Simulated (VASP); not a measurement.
Data:

```
CELL_PARAMETERS angstrom
      3.85023     0.00000     0.00000
      0.00000     3.85023     0.00000
      0.00000     0.00000     3.85023
ATOMIC_POSITIONS crystal
  Fe 0.50000 0.00000 0.50000
  Fe 0.00000 0.50000 0.50000
  Fe 0.50000 0.50000 0.00000
  Pd 0.00000 0.00000 0.00000
  N  0.50000 0.50000 0.50000
```

These are PBEsol GGA, VASP's PBE PAW potentials (set 64) (plane waves; VASP) values and carry that method's errors. Settings: 400 eV cut-off, 6×6×6 Γ-centred mesh, Fermi-Dirac smearing of 0.050 eV, potentials Fe Pd N.

At this cut-off the stress carries a Pulay error, which pulls relaxed volumes low. The run has a spin-polarised start. It ended ferromagnetic. Other spin orders were not tried in this run.

Q: Give the stress tensor in GPa (positive for a compressed cell).

A: 
```
-9.74   0.00   0.00
 0.00  -9.74   0.00
 0.00   0.00  -9.74
```
The pressure is its mean diagonal, -9.74 GPa.

The structure comes from a computed database's Fe3PdN entry (Pm-3m); how it stands against other phases isn't given here. The cell was not relaxed at this level.
